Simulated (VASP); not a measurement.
Here is the system:

```yaml
crystal:
  lattice:
    - [0.00000, 2.20393, 2.20393]
    - [2.20393, 0.00000, 2.20393]
    - [2.20393, 2.20393, 0.00000]
  atoms:
    - { symbol: Ta, position: [0.00000, 0.00000, 0.00000] }
    - { symbol: C, position: [0.50000, 0.50000, 0.50000] }
```

Method: PBE GGA with D3 dispersion (zero damping), VASP's PBE PAW potentials (set 64) (plane waves; VASP). Settings: 520 eV cut-off, 14×14×14 Γ-centred mesh, first-order Methfessel-Paxton smearing of 0.10 eV, potentials Ta_pv C.

Q: Give the stress tensor in GPa (positive for a compressed cell).

A: 
```
11.04   0.00   0.00
 0.00  11.04   0.00
 0.00   0.00  11.04
```
The pressure is its mean diagonal, 11.04 GPa.

The compound is TaC in the rock salt structure. This cell is one point of a volume scan, at 0.97 of the reference volume. The electron count is odd and the run is not spin-polarised, which forces a metal.
